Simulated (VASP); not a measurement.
# SiS2 (space group I-42d): computed properties

The numbers are results of PBEsol GGA, VASP's PBE PAW potentials (set 64) (plane waves; VASP), not measurements.

| Quantity | Result |
|---|---|
| space group | I-42d (122) |
| cell | a = b = 5.522 Å, c = 8.548 Å, α = β = γ = 90.00° |
| volume per atom | 21.72 Å³/atom |
| band gap (over mesh and band path) | 2.95 eV |
| smallest direct gap (over mesh and band path) | 3.03 eV |
| density | 2.35 g/cm³ |
| optical Γ-point spectrum | 115 (×2), 165, 199, 229 (×2), 274, 312, 401, 452, 477, 492 (×2), 542 (×2) cm⁻¹ |

```xyz
6
Lattice="-2.7612 2.7612 4.2739 2.7612 -2.7612 4.2739 2.7612 2.7612 -4.2739" Properties=species:S:1:pos:R:3 pbc="T T T"
Si     0.0000     2.7612     2.1369
Si     2.7612     2.7612     4.2739
S      1.3806     1.2374    -1.0685
S      1.2374     4.1418     1.0685
S      1.3806     1.5237     3.2054
S      1.5237    -1.3806     5.3424
```

The structure comes from a computed database's SiS2 entry (I-42d); how it stands against other phases isn't given here. It was relaxed first. Symmetry was kept, so distortions that lower it aren't found.
